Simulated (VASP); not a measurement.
Given:

```
Os
1.0
    0.00000     1.94500     1.94500
    1.94500     0.00000     1.94500
    1.94500     1.94500     0.00000
Os
1
Direct
  0.00000   0.00000   0.00000
```

Computed with r2SCAN meta-GGA, VASP's PBE PAW potentials (set 64) (plane waves; VASP). Run with 400 eV cut-off, 14×14×14 Γ-centred mesh, first-order Methfessel-Paxton smearing of 0.10 eV, potentials Os.

Energy and stress use the plane-wave basis of the starting cell.

Question: The ions, cell shape and volume are relaxed. Predict the relaxed structure.

Answer: 
```
Os
1.0
    0.00000     1.91799     1.91799
    1.91799     0.00000     1.91799
    1.91799     1.91799     0.00000
Os
1
Direct
  0.00000   0.00000   0.00000
```
Space group Fm-3m (225), at a tolerance of 0.03 Å.

Question: How do energy and volume change from the first to the last step?

Answer: The energy (σ→0) changes by -32.0 meV/atom and the volume by -4.1 %, in 5 ionic steps.

The structure comes from a measured Os entry (Fm-3m) of the Crystallography Open Database, whose conditions weren't checked. It is fcc, whereas osmium's stable form is hcp. This run relaxes the fcc cell. Symmetry was kept, so distortions that lower it aren't found.
